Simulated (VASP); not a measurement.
Method: PBE GGA with D3 dispersion (zero damping), VASP's PBE PAW potentials (set 64) (plane waves; VASP 6.6.1).

Input for VASP

**KPOINTS**
```
k-points along high-symmetry lines
15
Line-mode
Reciprocal
  0.000000   0.000000   0.000000 ! GAMMA
  0.500000  -0.500000   0.500000 ! H

  0.500000  -0.500000   0.500000 ! H
  0.000000   0.000000   0.500000 ! N

  0.000000   0.000000   0.500000 ! N
  0.000000   0.000000   0.000000 ! GAMMA

  0.000000   0.000000   0.000000 ! GAMMA
  0.250000   0.250000   0.250000 ! P

  0.250000   0.250000   0.250000 ! P
  0.500000  -0.500000   0.500000 ! H

  0.250000   0.250000   0.250000 ! P
  0.000000   0.000000   0.500000 ! N
```

POSCAR:
```
W
1
   -1.5803650244     1.5803650244     1.5803650244
    1.5803650244    -1.5803650244     1.5803650244
    1.5803650244     1.5803650244    -1.5803650244
W
1
Direct
  0.0000000000   0.0000000000   0.0000000000
```

INCAR:
```
SYSTEM = W
PREC = Accurate
ENCUT = 520
EDIFF = 1E-7
NELM = 100
ALGO = Normal
LREAL = .FALSE.
LASPH = .TRUE.
ISMEAR = 0
SIGMA = 0.05
GGA = PE
IVDW = 11
LMAXMIX = 6
LWAVE = .FALSE.
LCHARG = .FALSE.
LORBIT = 11
ICHARG = 11
```

POTCAR, in this order: W_sv (PBE.64 set). Program: vasp_std. Read from the step before: CHGCAR.

The resulting files:

OUTCAR:
```
 ion  position               nearest neighbor table
   1  0.000  0.000  0.000-
  LATTYP: Found a body centered cubic cell.
 ALAT       =     3.1607300488
 Subroutine PRICEL returns:
 Original cell was already a primitive cell.
 Subroutine GETGRP returns: Found 48 space group operations
The static configuration has the point symmetry O_h .
The dynamic configuration has the point symmetry O_h .
 Subroutine INISYM returns: Found 48 space group operations
   k-points           NKPTS =     90   k-points in BZ     NKDIM =     90   number of bands    NBANDS=     11
   number of dos      NEDOS =    301   number of ions     NIONS =      1
   total plane-waves  NPLWV =   8000
   dimension x,y,z NGX =    20 NGY =   20 NGZ =   20
   dimension x,y,z NGXF=    40 NGYF=   40 NGZF=   40
   ions per type =               1
   PREC   = accura    normal or accurate (medium, high low for compatibility)
   ISTART =      0    job   : 0-new  1-cont  2-samecut
   ICHARG =     11    charge: 1-file 2-atom 10-const
   ISPIN  =      1    spin polarized calculation?
   LNONCOLLINEAR =      F non collinear calculations
   LSORBIT =      F    spin-orbit coupling
   INIWAV =      1    electr: 0-lowe 1-rand  2-diag
   ENCUT  =  520.0 eV  38.22 Ry    6.18 a.u.   5.09  5.09  5.09*2*pi/ulx,y,z
   NELM   =    100;   NELMIN=  2; NELMDL= -5     # of ELM steps
   EDIFF  = 0.1E-06   stopping-criterion for ELM
   LREAL  =      F    real-space projection
   NLSPLINE    = F    spline interpolate recip. space projectors
   LMAXMIX     =    6 max onsite mixed and CHGCAR
   VOSKOWN=      0    Vosko Wilk Nusair interpolation
   EDIFFG = 0.1E-05   stopping-criterion for IOM
   NSW    =      0    number of steps for IOM
   NBLOCK =      1;   KBLOCK =      1    inner block; outer block
   IBRION =     -1    ionic relax: 0-MD 1-quasi-New 2-CG
   NFREE  =      0    steps in history (QN), initial steepest desc. (CG)
   ISIF   =      2    stress and relaxation
   ISYM   =      2    0-nonsym 1-usesym 2-fastsym
   TEIN   =    0.0    initial temperature
   TEBEG  =    0.0;   TEEND  =   0.0 temperature during run
   SMASS  =  -3.00    Nose mass-parameter (am)
...
```

OSZICAR:
```
       N       E                     dE             d eps       ncg     rms          rms(c)
DAV:   1     0.769312013713E+02    0.76931E+02   -0.80162E+03  1988   0.146E+03
DAV:   2    -0.117957958139E+02   -0.88727E+02   -0.85284E+02  2121   0.333E+02
DAV:   3    -0.133685557981E+02   -0.15728E+01   -0.15521E+01  2242   0.431E+01
DAV:   4    -0.133770828936E+02   -0.85271E-02   -0.85262E-02  2158   0.352E+00
DAV:   5    -0.133771566752E+02   -0.73782E-04   -0.73782E-04  2187   0.328E-01
DAV:   6    -0.133771580378E+02   -0.13625E-05   -0.13626E-05  2212   0.426E-02
DAV:   7    -0.133771580689E+02   -0.31095E-07   -0.30985E-07  2181   0.593E-03
   1 F= -.13999730E+02 E0= -.13999324E+02  d E =-.811366E-03
```

### OUTCAR
```
 val. band max:       11.7236315844   @ k =   0.0000   0.0000   0.1786

 cond. band min:      11.7414124719   @ k =   0.0536   0.0536   0.4464



 k-point     1 :       0.0000    0.0000    0.0000
  band No.  band energies     occupation
      1     -62.6852      2.00000
      2     -26.2402      2.00000
      3     -26.2402      2.00000
      4     -26.2402      2.00000
      5       1.8427      2.00000
      6      10.2622      2.00000
      7      10.2622      2.00000
      8      10.2622      2.00000
      9      13.7697      0.00000
     10      13.7697      0.00000
     11      26.0289      0.00000

 k-point     2 :       0.0357   -0.0357    0.0357
  band No.  band energies     occupation
      1     -62.6818      2.00000
      2     -26.2647      2.00000
      3     -26.2512      2.00000
      4     -26.2512      2.00000
      5       1.9677      2.00000
      6      10.2485      2.00000
      7      10.2485      2.00000
      8      10.3193      2.00000
      9      13.5731      0.00000
     10      13.8361      0.00000
     11      26.2428      0.00000

 k-point     3 :       0.0714   -0.0714    0.0714
  band No.  band energies     occupation
      1     -62.6718      2.00000
      2     -26.3347      2.00000
      3     -26.2839      2.00000
      4     -26.2839      2.00000
      5       2.3344      2.00000
      6      10.2186      2.00000
      7      10.2186      2.00000
      8      10.4897      2.00000
      9      13.0326      0.00000
     10      14.0266      0.00000
     11      26.8296      0.00000

 k-point     4 :       0.1071   -0.1071    0.1071
  band No.  band energies     occupation
      1     -62.6560      2.00000
      2     -26.4405      2.00000
      3     -26.3368      2.00000
      4     -26.3368      2.00000
      5       2.9181      2.00000
      6      10.2018      2.00000
      7      10.2018      2.00000
      8      10.7706      2.00000
      9      12.2594      0.00000
     10      14.3132      0.00000
...
```

The density is held fixed in this step, so its total energy and stress have no physical meaning. Unless said otherwise, spin-orbit coupling is left out, though it shifts the bands of the heavy elements here.

The compound is W in the bcc structure. It was relaxed first. It is a metal: the "val. band max" and "cond. band min" above are only the levels next to the Fermi level that this run finds by filling the k-points of the path, not the edges of a gap. The true Fermi level comes from the self-consistent run on a regular mesh and can differ.
